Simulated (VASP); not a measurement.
A 63-atom supercell of BN (zinc blende) holds N vacancy in charge state +1. It is relaxed twice, with the total moment held at 0 and at 2 μB. Computed with PBE GGA, VASP's PBE PAW potentials (set 64) (plane waves; VASP). Numerical set-up: PREC = Normal, LREAL = Auto, ISYM = 0, NELECT = 250.0, EDIFF = 1E-5, 400 eV cut-off, 1×1×1 Γ-centred mesh, Gaussian smearing of 0.050 eV, potentials B N.

The cell is charged, with a uniform compensating background. The supercell is sampled at Γ alone, which is coarse: total energies, pressure and levels can be off, energies of defects by several tenths of an eV.

Problem. Which spin state lies lower, and by how much?

Solution. The state with 0 μB lies lower, by 3.65 eV.

The cell is a supercell with a defect, built from BN (zinc blende).
